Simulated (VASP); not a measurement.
# Si2GeC: structure and properties in VASP

What structure does Si2GeC take at this level, and what are its properties? The steps: rough relaxation of the start cell, relaxing cell and atoms (r2SCAN), density, ELF and potential (r2SCAN), band structure (r2SCAN), total and projected DOS (r2SCAN), bands along the symmetry lines (HSE06), volume scan with r2SCAN, fit for r2SCAN and bands along the symmetry lines (r2SCAN). The cell is invented: it takes the structure of COD entry 1011031, SiC (space group 216 there), with some of its atoms replaced by other elements, volume scaled by an estimate. It may not be a known or stable phase.

Method: r2SCAN; plane waves and PAW (Ge_d, Si, C), in the first sound run; inputs show where later runs differ, in VASP 6.6.1.

### Step 1. Starting point

Before any relaxation, the start is as follows. The structure is tetragonal, space group P-4m2 (No. 115). Conventional cell: a = 3.227 Å, b = 3.227 Å, c = 4.563 Å, α = 90.00°, β = 90.00°, γ = 90.00°. Nearest to Ge lie 4 Si at 1.98 Å. Si has 2 Ge at 1.98 Å and 2 C at 1.98 Å nearest. C has 4 Si at 1.98 Å nearest. It derives from SiC. it takes the structure of COD entry 1011031, SiC (space group 216 there), with some of its atoms replaced by other elements, volume scaled by an estimate. Farther neighbours are not listed.

### Step 2. Rough relaxation of the start cell

The start is only an estimate, so a cheap relaxation brings it near a minimum before any careful run. r2SCAN adds the kinetic-energy density, costs more than a GGA and is run with LASPH.

INCAR

```
SYSTEM = Si2GeC
PREC = Normal
ENCUT = 520
EDIFF = 1E-05
NELM = 60
ISMEAR = 0
SIGMA = 0.05
LREAL = .FALSE.
ALGO = Normal
METAGGA = R2SCAN
LASPH = .TRUE.
NBANDS = 19
LORBIT = 11
LWAVE = .FALSE.
LCHARG = .FALSE.
KPAR = 2
IBRION = 2
NSW = 40
ISIF = 3
EDIFFG = -0.04
```

POSCAR

```
Si2GeC
1.0
    3.2267300000      0.0000000000      0.0000000000
    0.0000000000      3.2267300000      0.0000000000
    0.0000000000      0.0000000000      4.5632850000
Ge Si C
1 2 1
Direct
    0.5000000000      0.5000000000      0.0000000000
    0.0000000000      0.5000000000      0.2500000000
    0.5000000000      0.0000000000      0.7500000000
    0.0000000000      0.0000000000      0.5000000000
```

KPOINTS

```
Automatic mesh
0
Gamma
5 5 4
0 0 0
```

The projector-augmented-wave data sets are Ge_d, Si and C (PBE family, release 64).

Run with:

```
> mpirun -np 2 vasp_std
```

The log of the run:

```text
[banner, memory and clock lines left out]
running    2 mpi-ranks, on    1 nodes
 distrk:  each k-point on    1 cores,    2 groups
 distr:  one band on    1 cores,    1 groups

 POSCAR found type information on POSCAR GeSiC
 POSCAR found :  3 types and       4 ions
|                                                                             |
|               ----> ADVICE to this user running VASP <----                  |
|                                                                             |
|     You enforced a specific xc type in the INCAR file but a different       |
|     [... a line on the potential file left out ...]
|     I HOPE YOU KNOW WHAT YOU ARE DOING!                                     |
|                                                                             |

 LDA part: xc-table for (None), standard interpolation
 POSCAR, INCAR and KPOINTS ok, starting setup
 FFT: planning ... GRIDC
 FFT: planning ... GRID_SOFT
 FFT: planning ... GRID
 WAVECAR not read
 entering main loop
       N       E                     dE             d eps       ncg     rms          rms(c)
DAV:   1     0.157648825564E+03    0.15765E+03   -0.13221E+04   786   0.292E+03
DAV:   2    -0.160538928551E+02   -0.17370E+03   -0.16651E+03   725   0.601E+02
DAV:   3    -0.393503823704E+02   -0.23296E+02   -0.22621E+02   820   0.126E+02
DAV:   4    -0.401120443440E+02   -0.76166E+00   -0.76022E+00   857   0.228E+01
DAV:   5    -0.401234415322E+02   -0.11397E-01   -0.11396E-01   834   0.318E+00    0.119E+01
DAV:   6    -0.357232043112E+02    0.44002E+01   -0.35462E+00   793   0.104E+01    0.738E+00
DAV:   7    -0.357383454002E+02   -0.15141E-01   -0.70084E-01   854   0.718E+00    0.363E+00
DAV:   8    -0.357337864631E+02    0.45589E-02   -0.10233E-01   898   0.241E+00    0.338E-01
DAV:   9    -0.357335204748E+02    0.26599E-03   -0.14916E-02   940   0.135E+00    0.166E-01
DAV:  10    -0.357338265847E+02   -0.30611E-03   -0.16092E-03   912   0.370E-01    0.832E-02
DAV:  11    -0.357338258569E+02    0.72781E-06   -0.16192E-04   911   0.151E-01    0.245E-02
DAV:  12    -0.357338266778E+02   -0.82092E-06   -0.25367E-05   636   0.477E-02
   1 F= -.35733827E+02 E0= -.35733815E+02  d E =-.357338E+02
 curvature:   0.00 expect dE= 0.000E+00 dE for cont linesearch  0.000E+00
 trial: gam= 0.00000 g(F)=  0.102E+02 g(S)=  0.156E+02 ort = 0.000E+00 (trialstep = 0.100E+01)
 search vector abs. value=  0.258E+02
 bond charge predicted
       N       E                     dE             d eps       ncg     rms          rms(c)
DAV:   1    -0.925593662277E+02   -0.56826E+02   -0.24562E+03   982   0.178E+03    0.655E+01
DAV:   2    -0.534182248687E+02    0.39141E+02   -0.22969E+02   894   0.109E+02    0.261E+01
DAV:   3    -0.402341946968E+02    0.13184E+02   -0.39787E+01   769   0.474E+01    0.232E+01
DAV:   4    -0.379447146096E+02    0.22895E+01   -0.36908E+00   900   0.107E+01    0.157E+01
DAV:   5    -0.360391458588E+02    0.19056E+01   -0.30084E+00   743   0.886E+00    0.243E+00
DAV:   6    -0.359864169912E+02    0.52729E-01   -0.44101E-01   907   0.352E+00    0.132E+00
DAV:   7    -0.359846869810E+02    0.17300E-02   -0.54395E-02   766   0.119E+00    0.629E-01
DAV:   8    -0.359872481880E+02   -0.25612E-02   -0.13015E-02   845   0.773E-01    0.249E-01
DAV:   9    -0.359871468410E+02    0.10135E-03   -0.22891E-03   890   0.427E-01    0.196E-01
DAV:  10    -0.359871547556E+02   -0.79146E-05   -0.22684E-04   756   0.810E-02    0.163E-02
DAV:  11    -0.359871495908E+02    0.51648E-05   -0.23539E-05   532   0.530E-02
   2 F= -.35987150E+02 E0= -.35986117E+02  d E =-.253323E+00
[... from here on, the cycles between the ionic steps are left out ...]
   3 F= -.39931557E+02 E0= -.39930216E+02  d E =-.419773E+01
   4 F= -.40016510E+02 E0= -.40015983E+02  d E =-.428268E+01
   5 F= -.40038215E+02 E0= -.40037831E+02  d E =-.430439E+01
   6 F= -.40040516E+02 E0= -.40040148E+02  d E =-.430669E+01
   7 F= -.40040206E+02 E0= -.40039827E+02  d E =-.430638E+01
   8 F= -.40055399E+02 E0= -.40054700E+02  d E =-.151928E-01
   9 F= -.40062656E+02 E0= -.40061704E+02  d E =-.224497E-01
  10 F= -.40053868E+02 E0= -.40053336E+02  d E =-.136619E-01
  11 F= -.40064885E+02 E0= -.40064457E+02  d E =-.246792E-01
  12 F= -.40064987E+02 E0= -.40064634E+02  d E =-.247808E-01
  13 F= -.40065001E+02 E0= -.40064628E+02  d E =-.247954E-01
  14 F= -.40065821E+02 E0= -.40065365E+02  d E =-.819945E-03
  15 F= -.40066349E+02 E0= -.40065979E+02  d E =-.134736E-02
  16 F= -.40066325E+02 E0= -.40065940E+02  d E =-.132380E-02
  17 F= -.40066347E+02 E0= -.40065972E+02  d E =-.134527E-02
  18 F= -.40066344E+02 E0= -.40065967E+02  d E =-.134286E-02
 curvature:  -0.18 expect dE=-0.683E-04 dE for cont linesearch -0.139E-06
 trial: gam= 0.07047 g(F)=  0.190E-03 g(S)=  0.197E-03 ort =-0.581E-04 (trialstep = 0.106E+01)
 search vector abs. value=  0.400E-03
 bond charge predicted
       N       E                     dE             d eps       ncg     rms          rms(c)
DAV:   1    -0.400668241302E+02   -0.47752E-03   -0.98504E-03   884   0.113E+00    0.118E-01
DAV:   2    -0.400666249414E+02    0.19919E-03   -0.60300E-04   918   0.309E-01    0.668E-02
DAV:   3    -0.400665254422E+02    0.99499E-04   -0.16506E-04  1014   0.179E-01    0.131E-02
DAV:   4    -0.400665226863E+02    0.27559E-05   -0.14180E-05   454   0.390E-02
  19 F= -.40066523E+02 E0= -.40066116E+02  d E =-.178446E-03
 trial-energy change:   -0.000178  1 .order   -0.000131   -0.000405    0.000143
 step:   0.8650(harm=  0.7829)  dis= 0.00221  next Energy=   -40.066535 (dE=-0.191E-03)
 reached required accuracy - stopping structural energy minimisation
```

Wall time 1.9 min (2 MPI ranks of AMD EPYC 9R45, shared host); peak memory 0.24 GiB; 3.8 min of CPU time.

The logs omit lines about the potential files and the build; timing stands in the text.

Parts of OUTCAR (step 2):

```text
ion  position               nearest neighbor table
   1  0.500  0.500  0.000-   2 1.98   3 1.98   3 1.98   2 1.98
   2  0.000  0.500  0.250-   1 1.98   4 1.98   4 1.98   1 1.98
   3  0.500  0.000  0.750-   1 1.98   4 1.98   1 1.98   4 1.98
   4  0.000  0.000  0.500-   2 1.98   3 1.98   2 1.98   3 1.98

  LATTYP: Found a simple tetragonal cell.
 ALAT       =     3.2267300000
 C/A-ratio  =     1.4142134607

 Subroutine GETGRP returns: Found  8 space group operations
 (whereof  8 operations were pure point group operations)

The static configuration has the point symmetry D_2d.

 Found     18 irreducible k-points:

   k-points           NKPTS =     18   k-points in BZ     NKDIM =     18   number of bands    NBANDS=     19

   dimension x,y,z NGX =    18 NGY =   18 NGZ =   28
   dimension x,y,z NGXF=    36 NGYF=   36 NGZF=   56

   ENCUT  =  520.0 eV  38.22 Ry    6.18 a.u.   6.00  6.00  8.48*2*pi/ulx,y,z

   NELECT =      26.0000    total number of electrons

 k-points in reciprocal lattice and weights: Automatic mesh
   0.00000000  0.00000000  0.00000000       0.010
   0.20000000  0.00000000  0.00000000       0.040
   0.40000000  0.00000000  0.00000000       0.040
   0.20000000  0.20000000  0.00000000       0.040
   0.40000000  0.20000000  0.00000000       0.080
   0.40000000  0.40000000  0.00000000       0.040
   0.00000000  0.00000000  0.25000000       0.020
   0.20000000  0.00000000  0.25000000       0.080
   0.40000000  0.00000000  0.25000000       0.080
[...]
0.40000000  0.20000000  0.50000000       0.080
   0.40000000  0.40000000  0.50000000       0.040

 average (electrostatic) potential at core
       1 -76.2298       2 -85.5813       3 -85.5813       4 -49.8764

 E-fermi :   7.5666

 k-point     1 :       0.0000    0.0000    0.0000
  band No.  band energies     occupation
    ...
      8      -1.6480      2.00000
      9       2.6408      2.00000
     10       2.6408      2.00000
     11       6.4953      2.00000
     12       6.7758      2.00000
     13       7.8177      0.00000
     14       7.8177      0.00000
     15       8.9914      0.00000
     16      11.2776      0.00000
     17      11.2776      0.00000
    ...

 k-point     2 :       0.2000    0.0000    0.0000
  band No.  band energies     occupation
    ...
      8      -1.3817      2.00000
      9       1.2279      2.00000
     10       2.9031      2.00000
     11       5.1638      2.00000
     12       5.4142      2.00000
     13       7.7316      0.00000
     14       7.8551      0.00000
     15      10.8429      0.00000
     16      11.2093      0.00000
     17      11.6647      0.00000
    ...

 k-point     3 :       0.4000    0.0000    0.0000
  band No.  band energies     occupation
    ...
      9       0.9037      2.00000
     10       2.2705      2.00000
     11       3.2713      2.00000
     12       3.4331      2.00000
     13       7.3633      2.00000
     14       9.1872      0.00000
     15      11.0309      0.00000
     16      12.0264      0.00000
     17      12.8753      0.00000
     18      13.3890      0.00000
    ...

  Total       -0.0783390     -0.0783390     -0.1175770      0.0000000     -0.0000000      0.0000000
  in kB       -2.0887006     -2.0887006     -3.1348782      0.0000000     -0.0000000      0.0000000
  external PRESSURE =      -2.4374265 kB  Pullay stress =       0.0000000 kB

  energy-cutoff  :      520.00
  volume of cell :       60.09
      direct lattice vectors                 reciprocal lattice vectors
     3.442103815  0.000000000  0.000000000     0.290520000  0.000000000  0.000000000
     0.000000000  3.442103815  0.000000000     0.000000000  0.290520000 -0.000000000
     0.000000000  0.000000000  5.071826007     0.000000000 -0.000000000  0.197167647

 POSITION                                       TOTAL-FORCE (eV/Angst)
 -----------------------------------------------------------------------------------
      1.72105      1.72105      0.00000        -0.000000     -0.000000      0.000000
      0.00000      1.72105      1.53529         0.000000     -0.000000     -0.015229
      1.72105      0.00000      3.53653         0.000000      0.000000      0.015229
      0.00000      0.00000      2.53591         0.000000     -0.000000      0.000000
 -----------------------------------------------------------------------------------
    total drift:                                0.000000      0.000000      0.000000

  FREE ENERGIE OF THE ION-ELECTRON SYSTEM (eV)
  ---------------------------------------------------
  free  energy   TOTEN  =       -40.0665226863 eV

  energy  without entropy=      -40.0657095950  energy(sigma->0) =      -40.06611614

 reached required accuracy - stopping structural energy minimisation

 total charge
# of ion       s       p       d       tot
------------------------------------------
    1        1.105   1.571  10.044  12.720
    2        0.716   0.926   0.000   1.642
    3        0.716   0.926   0.000   1.642
    4        0.845   1.528   0.000   2.373
--------------------------------------------------
tot          3.383   4.950  10.044  18.377

[... 3 further parts left out ...]
```

CONTCAR:

```
Si2GeC
   1.00000000000000
     3.4421038146393350    0.0000000000000000    0.0000000000000000
     0.0000000000000000    3.4421038146393350    0.0000000000000000
     0.0000000000000000    0.0000000000000000    5.0718260071280037
  Ge              Si              C
     1     2     1
Direct
     0.5000000000000000    0.5000000000000000    0.0000000000000000
     0.0000000000000000    0.5000000000000000    0.3027097197559128
     0.5000000000000000    0.0000000000000000    0.6972902802440871
     0.0000000000000000    0.0000000000000000    0.5000000000000000
```

The k-mesh is coarse for a metal. This relaxation is a rough one on cheap settings, only to bring the start near its minimum. The PAW data sets were made with PBE, which is usual practice but a small mismatch for other functionals. After so large a change of volume the plane waves of the start cell no longer fit, so the final stress carries a basis-set error. The run keeps the 8 symmetry operations of its start, so it cannot find a distortion of lower symmetry.

Relaxation path:

```csv
step,energy less that of the first step (eV),largest force (eV/Å),pressure (GPa),volume (Å³)
1,0.0000,10.2731,69.99,47.51
2,-0.2533,1.5020,-19.37,92.87
3,-4.1977,0.8012,-6.92,63.71
4,-4.2827,0.4168,-3.87,61.94
5,-4.3044,0.1861,0.70,60.01
6,-4.3067,0.0623,0.22,60.37
7,-4.3064,0.0292,-0.60,60.65
8,-4.3216,0.0716,-0.51,60.59
9,-4.3288,0.1114,-0.69,60.52
10,-4.3200,0.0843,-0.64,60.34
11,-4.3311,0.1227,-0.76,60.48
12,-4.3312,0.1112,-0.63,60.46
13,-4.3312,0.1159,-0.71,60.47
14,-4.3320,0.0160,0.60,59.79
15,-4.3325,0.0489,-0.04,60.06
16,-4.3325,0.0401,0.39,60.00
17,-4.3325,0.0461,0.06,60.04
18,-4.3325,0.0443,0.13,60.03
19,-4.3327,0.0152,-0.24,60.09
```

```csv
"conventional cell, symmetrised",before,after,change
a (Å),3.227,3.442,+6.7 %
b (Å),3.227,3.442,+6.7 %
c (Å),4.563,5.072,+11.1 %
volume (Å³/atom),11.88,15.02,+26.5 %
```

The atoms that moved most (Å, as changes of fractional coordinates times the final cell):

```csv
atom,dx,dy,dz,length
Si2,0.000,0.000,0.267,0.267
Si3,0.000,0.000,-0.267,0.267
```

The relaxed structure:

```xyz
4
Lattice="3.4421 0.0000 0.0000 0.0000 3.4421 0.0000 0.0000 0.0000 5.0718" Properties=species:S:1:pos:R:3 pbc="T T T"
Ge    1.7211    1.7211    0.0000
Si    0.0000    1.7211    1.5353
Si    1.7211    0.0000    3.5365
C     0.0000    0.0000    2.5359
```

Numbers from this step:

- electrons: 26
- bands: 19
- irreducible k-points: 18
- symmetry operations: 8
- free energy (TOTEN): -40.07 eV
- energy at zero smearing: -40.07 eV
- Fermi energy: 7.567 eV
- pressure: -0.2437 GPa
- metallic: yes
- SCF cycles over all ionic steps: 113

It ends with a largest force of 0.015 eV/Å and a pressure of -0.24 GPa.

(Continued in part 2 of 6.)

[Lines on the potential files, build, host, timing and source positions are cut from VASP's logs without a mark.]

[Logs are printed without paths, hosts, clocks, repeated set-up lines and the standing remarks that a program may print on its own settings, such as how far it seeks lower states.]

[Hosts, paths, dates, database ids (printed as entryN), source tags and the programs' standing remarks are cut or masked in the printed files.]

[A measured line is paired with the nearest computed mode of its activity, which favours agreement.]

[In band tables of VASP the shares of atoms and orbitals are scaled to a sum of 1 inside the atoms' spheres.]
